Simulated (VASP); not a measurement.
## PtSe2 (Sudovikovite): cell size against the level of theory

Aim: relax PtSe2 (Sudovikovite) at several levels and hold each cell against experiment. The levels: LDA, PBEsol, PBE, r2SCAN, PBE + D3(BJ), r2SCAN + rVV10, BLYP + D3(BJ) and SCAN. LASPH is on for some levels and off for others; the table marks which. The start is a cell from a database of measured crystal structures.

Program: VASP 6.6.1. Level of theory: LDA; plane waves and PAW (Pt, Se), in the first sound run; inputs show where later runs differ. Results are calculated unless marked as measured.

The database entry behind the starting cell has ideal inner coordinates that were not refined, so it need not match the best structure at ambient conditions.

## 1. The starting structure

Before any relaxation, the start is as follows. Symmetry: P-3m1, No. 164, trigonal system. The conventional cell has a = 3.724 Å, b = 3.724 Å, c = 5.062 Å, α = 90.00°, β = 90.00°, γ = 120.00°. Nearest to Pt lie 6 Se at 2.49 Å. Se has 3 Pt at 2.49 Å nearest. Farther neighbours and most contacts between anions are not listed.

## 2. Relaxation with LDA

The start need not lie at this functional's minimum. ISIF = 3 frees volume, shape and positions, and EDIFFG sets the threshold on forces and stress at which the search stops. LDA, the lowest rung, knows the local density alone.

Contents of INCAR:

```
SYSTEM = PtSe2
PREC = Accurate
ENCUT = 520
EDIFF = 1E-06
NELM = 100
ISMEAR = -1
SIGMA = 0.05
LREAL = .FALSE.
ALGO = Normal
GGA = CA
NBANDS = 17
LORBIT = 11
LWAVE = .FALSE.
LCHARG = .FALSE.
KPAR = 4
IBRION = 2
NSW = 60
ISIF = 3
EDIFFG = -0.01
```

Contents of POSCAR:

```
PtSe2
1.0
    3.7240000000      0.0000000000      0.0000000000
   -1.8620000000      3.2250786037      0.0000000000
    0.0000000000      0.0000000000      5.0620000000
Pt Se
1 2
Direct
    0.0000000000      0.0000000000      0.0000000000
    0.3333333333      0.6666666667      0.2500000000
    0.6666666667      0.3333333333      0.7500000000
```

Contents of KPOINTS:

```
Automatic mesh
0
Gamma
7 7 5
0 0 0
```

The projector-augmented-wave data sets are Pt and Se (PBE family, release 64).

The run is started by

```console
> mpirun -np 4 vasp_std
```

Output:

```text
[banner, memory and clock lines left out]
running    4 mpi-ranks, on    1 nodes
 distrk:  each k-point on    1 cores,    4 groups
 distr:  one band on    1 cores,    1 groups

 POSCAR found type information on POSCAR PtSe
 POSCAR found :  2 types and       3 ions
|                                                                             |
|               ----> ADVICE to this user running VASP <----                  |
|                                                                             |
|     You enforced a specific xc type in the INCAR file but a different       |
|     [... a line on the potential file left out ...]
|     I HOPE YOU KNOW WHAT YOU ARE DOING!                                     |
|                                                                             |

 LDA part: xc-table for (Slater(with rela. corr.)+CA(PZ))
 , standard interpolation
 POSCAR, INCAR and KPOINTS ok, starting setup
 FFT: planning ... GRIDC
 FFT: planning ... GRID_SOFT
 FFT: planning ... GRID
 WAVECAR not read
 entering main loop
       N       E                     dE             d eps       ncg     rms          rms(c)
DAV:   1     0.109372376129E+03    0.10937E+03   -0.99643E+03  1104   0.113E+03
DAV:   2    -0.132586589235E+02   -0.12263E+03   -0.11923E+03  1406   0.221E+02
DAV:   3    -0.181323239089E+02   -0.48737E+01   -0.48435E+01  1273   0.448E+01
DAV:   4    -0.181698045367E+02   -0.37481E-01   -0.37465E-01  1423   0.425E+00
DAV:   5    -0.181701832329E+02   -0.37870E-03   -0.37868E-03  1359   0.399E-01    0.138E+01
DAV:   6    -0.174123890959E+02    0.75779E+00   -0.57296E+00  1114   0.219E+01    0.773E+00
DAV:   7    -0.171548321919E+02    0.25756E+00   -0.10995E+00  1118   0.106E+01    0.379E+00
DAV:   8    -0.171246865176E+02    0.30146E-01   -0.67371E-02  1177   0.183E+00    0.938E-01
DAV:   9    -0.171210460084E+02    0.36405E-02   -0.82795E-03  1232   0.872E-01    0.205E-01
DAV:  10    -0.171210402344E+02    0.57740E-05   -0.10761E-03  1270   0.219E-01    0.403E-02
DAV:  11    -0.171210375640E+02    0.26704E-05   -0.49236E-05  1349   0.642E-02    0.231E-02
DAV:  12    -0.171210367554E+02    0.80861E-06   -0.40809E-06  1159   0.167E-02
   1 F= -.17121037E+02 E0= -.17117482E+02  d E =-.171210E+02
 curvature:   0.00 expect dE= 0.000E+00 dE for cont linesearch  0.000E+00
 trial: gam= 0.00000 g(F)=  0.893E-02 g(S)=  0.388E-02 ort = 0.000E+00 (trialstep = 0.100E+01)
 search vector abs. value=  0.128E-01
 bond charge predicted
       N       E                     dE             d eps       ncg     rms          rms(c)
DAV:   1    -0.171321446257E+02   -0.11107E-01   -0.79833E-01  1092   0.572E+00    0.720E-01
DAV:   2    -0.171289837317E+02    0.31609E-02   -0.52253E-02  1330   0.183E+00    0.442E-01
DAV:   3    -0.171272209653E+02    0.17628E-02   -0.37937E-03  1177   0.576E-01    0.239E-01
DAV:   4    -0.171267096825E+02    0.51128E-03   -0.21551E-03  1212   0.305E-01    0.590E-02
DAV:   5    -0.171267015736E+02    0.81089E-05   -0.88521E-05  1146   0.666E-02    0.349E-02
DAV:   6    -0.171266994514E+02    0.21222E-05   -0.15760E-05  1391   0.265E-02    0.620E-03
DAV:   7    -0.171266994014E+02    0.50040E-07   -0.83533E-07   643   0.625E-03
   2 F= -.17126699E+02 E0= -.17123265E+02  d E =-.566265E-02
[... from here on, the cycles between the ionic steps are left out ...]
   3 F= -.17126760E+02 E0= -.17123315E+02  d E =-.572354E-02
   4 F= -.17131797E+02 E0= -.17128404E+02  d E =-.503670E-02
   5 F= -.17144497E+02 E0= -.17141149E+02  d E =-.177366E-01
   6 F= -.17154005E+02 E0= -.17150368E+02  d E =-.272450E-01
   7 F= -.17154304E+02 E0= -.17150738E+02  d E =-.275435E-01
   8 F= -.17154324E+02 E0= -.17150746E+02  d E =-.275637E-01
   9 F= -.17155073E+02 E0= -.17151445E+02  d E =-.748810E-03
  10 F= -.17155145E+02 E0= -.17151497E+02  d E =-.820853E-03
  11 F= -.17155539E+02 E0= -.17151863E+02  d E =-.393992E-03
  12 F= -.17155556E+02 E0= -.17151872E+02  d E =-.411117E-03
  13 F= -.17155557E+02 E0= -.17151874E+02  d E =-.411985E-03
  14 F= -.17155553E+02 E0= -.17151873E+02  d E =-.407683E-03
  15 F= -.17155556E+02 E0= -.17151874E+02  d E =-.411648E-03
  16 F= -.17155569E+02 E0= -.17151885E+02  d E =-.124112E-04
  17 F= -.17155594E+02 E0= -.17151905E+02  d E =-.370975E-04
  18 F= -.17155590E+02 E0= -.17151893E+02  d E =-.338683E-04
  19 F= -.17155601E+02 E0= -.17151908E+02  d E =-.444202E-04
 curvature:  -1.10 expect dE=-0.401E-04 dE for cont linesearch -0.146E-07
 trial: gam= 1.34215 g(F)=  0.486E-05 g(S)=  0.316E-04 ort = 0.592E-06 (trialstep = 0.340E+00)
 search vector abs. value=  0.855E-04
 bond charge predicted
       N       E                     dE             d eps       ncg     rms          rms(c)
DAV:   1    -0.171556575271E+02   -0.56616E-04   -0.10698E-03  1092   0.256E-01    0.403E-02
DAV:   2    -0.171556190462E+02    0.38481E-04   -0.20880E-04  1106   0.144E-01    0.224E-02
DAV:   3    -0.171556106125E+02    0.84338E-05   -0.18225E-05  1210   0.433E-02    0.848E-03
DAV:   4    -0.171556089762E+02    0.16363E-05   -0.96800E-06  1193   0.164E-02    0.287E-03
DAV:   5    -0.171556089390E+02    0.37217E-07   -0.26839E-07   548   0.405E-03
  20 F= -.17155609E+02 E0= -.17151913E+02  d E =-.802168E-05
 trial-energy change:   -0.000008  1 .order   -0.000008   -0.000013   -0.000003
 step:   0.4608(harm=  0.4608)  dis= 0.00026  next Energy=   -17.155609 (dE=-0.858E-05)
 reached required accuracy - stopping structural energy minimisation
```

It took 1.9 min on 4 MPI ranks of AMD EPYC 7R43, shared host; peak memory 0.65 GiB.

The logs omit lines about the potential files and the build; timing stands in the text.

From OUTCAR (step 2):

```text
ion  position               nearest neighbor table
   1  0.000  0.000  0.000-   2 2.49   3 2.49   3 2.49   2 2.49   3 2.49   2 2.49
   2  0.333  0.667  0.250-   1 2.49   1 2.49   1 2.49
   3  0.667  0.333  0.750-   1 2.49   1 2.49   1 2.49

  LATTYP: Found a hexagonal cell.
 ALAT       =     3.7240000000
 C/A-ratio  =     1.3592910849

 Subroutine GETGRP returns: Found 12 space group operations
 (whereof 12 operations were pure point group operations)

The static configuration has the point symmetry D_3d.

 Found     32 irreducible k-points:

   k-points           NKPTS =     32   k-points in BZ     NKDIM =     32   number of bands    NBANDS=     17

   dimension x,y,z NGX =    28 NGY =   28 NGZ =   40
   dimension x,y,z NGXF=    56 NGYF=   56 NGZF=   80

   ENCUT  =  520.0 eV  38.22 Ry    6.18 a.u.   6.92  6.92  9.41*2*pi/ulx,y,z

   NELECT =      22.0000    total number of electrons

 k-points in reciprocal lattice and weights: Automatic mesh
   0.00000000  0.00000000  0.00000000       0.004
   0.14285714 -0.00000000  0.00000000       0.024
   0.28571429 -0.00000000  0.00000000       0.024
   0.42857143  0.00000000  0.00000000       0.024
   0.14285714  0.14285714  0.00000000       0.024
   0.28571429  0.14285714  0.00000000       0.049
   0.42857143  0.14285714  0.00000000       0.024
   0.28571429  0.28571429  0.00000000       0.024
   0.00000000  0.00000000  0.20000000       0.008
[...]
0.42857143  0.14285714  0.40000000       0.049
   0.28571429  0.28571429  0.40000000       0.049

 average (electrostatic) potential at core
       1 -68.0765       2 -52.1672       3 -52.1672

 E-fermi :   6.7356

 k-point     1 :       0.0000    0.0000    0.0000
  band No.  band energies     occupation
    ...
      6       2.8167      2.00000
      7       2.8167      2.00000
      8       4.2210      2.00000
      9       5.6991      2.00000
     10       5.6991      2.00000
     11       7.5434      0.00000
     12       7.8327      0.00000
     13       7.8327      0.00000
     14       9.9028      0.00000
     15      10.8534      0.00000
    ...

 k-point     2 :       0.1429   -0.0000    0.0000
  band No.  band energies     occupation
    ...
      7       2.6704      2.00000
      8       3.7268      2.00000
      9       5.0140      2.00000
     10       5.3485      2.00000
     11       6.3383      1.99929
     12       8.1180      0.00000
     13       8.3637      0.00000
     14      11.1186      0.00000
     15      11.9800      0.00000
     16      13.4444      0.00000
    ...

 k-point     3 :       0.2857   -0.0000    0.0000
  band No.  band energies     occupation
    ...
      7       2.4905      2.00000
      8       3.1575      2.00000
      9       4.4161      2.00000
     10       4.5141      2.00000
     11       5.0368      2.00000
     12       8.1166      0.00000
     13       8.7511      0.00000
     14      11.5534      0.00000
     15      13.1415      0.00000
     16      14.4090      0.00000
    ...

  Total        0.0035166      0.0035166     -0.0160534      0.0000000      0.0000000      0.0000000
  in kB        0.0968379      0.0968379     -0.4420632      0.0000000      0.0000000      0.0000000
  external PRESSURE =      -0.0827958 kB  Pullay stress =       0.0000000 kB

  energy-cutoff  :      520.00
  volume of cell :       58.18
      direct lattice vectors                 reciprocal lattice vectors
     3.745093664 -0.000000000  0.000000000     0.267016019  0.154161770  0.000000000
    -1.872546832  3.243346252 -0.000000000     0.000000000  0.308323541  0.000000000
     0.000000000 -0.000000000  4.790014459    -0.000000000  0.000000000  0.208767637

 POSITION                                       TOTAL-FORCE (eV/Angst)
 -----------------------------------------------------------------------------------
      0.00000      0.00000      0.00000        -0.000000     -0.000000      0.000000
     -0.00000      2.16223      1.26773        -0.000000      0.000000     -0.004186
      1.87255      1.08112      3.52229         0.000000     -0.000000      0.004186
 -----------------------------------------------------------------------------------
    total drift:                                0.000000     -0.000000     -0.000000

  FREE ENERGIE OF THE ION-ELECTRON SYSTEM (eV)
  ---------------------------------------------------
  free  energy   TOTEN  =       -17.1556089390 eV

  energy  without entropy=      -17.1482169728  energy(sigma->0) =      -17.15191296

 reached required accuracy - stopping structural energy minimisation

 total charge
# of ion       s       p       d       tot
------------------------------------------
    1        0.680   0.687   8.061   9.427
    2        1.493   2.215   0.075   3.783
    3        1.493   2.215   0.075   3.783
--------------------------------------------------
tot          3.667   5.116   8.210  16.994

[... 3 further parts left out ...]
```

CONTCAR:

```
PtSe2
   1.00000000000000
     3.7450936638524626   -0.0000000000000000    0.0000000000000000
    -1.8725468319262313    3.2433462524552348   -0.0000000000000001
     0.0000000000000000   -0.0000000000000001    4.7900144590615330
  Pt              Se
     1     2
Direct
     0.0000000000000000    0.0000000000000000    0.0000000000000000
     0.3333333332999970    0.6666666667000030    0.2646602625256038
     0.6666666667000030    0.3333333332999970    0.7353397374743964
```

The k-mesh is coarse for a metal. The bonds form layers, held to each other by dispersion, which LDA lacks; its overbinding stands in for it by accident. The PAW data sets were made with PBE, though LDA sets exist; this is a small mismatch. The run keeps the 12 symmetry operations of its start, so it cannot find a distortion of lower symmetry.

Step by step:

| step | energy less that of the first step (eV) | largest force (eV/Å) | pressure (GPa) | volume (Å³) |
| --- | --- | --- | --- | --- |
| 1 | 0.0000 | 0.3043 | 0.38 | 60.80 |
| 2 | -0.0057 | 0.0617 | -1.75 | 61.22 |
| 3 | -0.0057 | 0.0847 | -1.54 | 61.18 |
| 4 | -0.0108 | 0.0721 | -1.44 | 60.86 |
| 5 | -0.0235 | 0.0259 | -1.09 | 59.90 |
| 6 | -0.0330 | 0.1069 | -0.01 | 57.99 |
| 7 | -0.0333 | 0.0769 | -0.21 | 58.32 |
| 8 | -0.0333 | 0.0820 | -0.17 | 58.27 |
| 9 | -0.0340 | 0.0161 | 0.21 | 58.15 |
| 10 | -0.0341 | 0.0126 | 0.39 | 58.10 |
| 11 | -0.0345 | 0.0126 | 0.05 | 58.23 |
| 12 | -0.0345 | 0.0123 | -0.04 | 58.27 |
| 13 | -0.0345 | 0.0121 | -0.04 | 58.27 |
| 14 | -0.0345 | 0.0122 | 0.02 | 58.25 |
| 15 | -0.0345 | 0.0127 | -0.01 | 58.26 |
| 16 | -0.0345 | 0.0094 | -0.04 | 58.26 |
| 17 | -0.0346 | 0.0004 | -0.04 | 58.23 |
| 18 | -0.0346 | 0.0175 | -0.09 | 58.19 |
| 19 | -0.0346 | 0.0071 | -0.07 | 58.21 |
| 20 | -0.0346 | 0.0042 | -0.01 | 58.18 |

| conventional cell, symmetrised | before | after | change |
| --- | --- | --- | --- |
| a (Å) | 3.724 | 3.745 | +0.6 % |
| b (Å) | 3.724 | 3.745 | +0.6 % |
| c (Å) | 5.062 | 4.790 | -5.4 % |
| volume (Å³/atom) | 20.27 | 19.39 | -4.3 % |

The atoms that moved most (Å, as changes of fractional coordinates times the final cell):

| atom | dx | dy | dz | length |
| --- | --- | --- | --- | --- |
| Se2 | 0.000 | 0.000 | 0.070 | 0.070 |
| Se3 | 0.000 | 0.000 | -0.070 | 0.070 |

Final coordinates:

```
Pt Se
1.0
     3.74509    0.00000    0.00000
    -1.87255    3.24335    0.00000
     0.00000    0.00000    4.79001
Pt Se
1 2
Direct
  0.00000 0.00000 0.00000
  0.33333 0.66667 0.26466
  0.66667 0.33333 0.73534
```

Numbers from this step:

```yaml
electrons: 22
bands: 17
irreducible_k_points: 32
symmetry_operations: 12
free_energy_toten: -17.16 eV
energy_at_zero_smearing: -17.15 eV
fermi_energy: 6.736 eV
pressure: -0.008280 GPa
metallic: yes
scf_cycles_over_all_ionic_steps: 114
```

It ends with a largest force of 0.004 eV/Å and a pressure of -0.01 GPa. The volume lies -4.3 % from that of the database's start, which holds the thermal and zero-point expansion of its experiment. LDA is known to overbind.

(Continued in part 2 of 4.)

[Lines on the potential files, build, host, timing and source positions are cut from VASP's logs without a mark.]

[Logs are printed without paths, hosts, clocks, repeated set-up lines and the standing remarks that a program may print on its own settings, such as how far it seeks lower states.]

[Hosts, paths, dates, database ids (printed as entryN), source tags and the programs' standing remarks are cut or masked in the printed files.]

[A measured line is paired with the nearest computed mode of its activity, which favours agreement.]

[In band tables of VASP the shares of atoms and orbitals are scaled to a sum of 1 inside the atoms' spheres.]
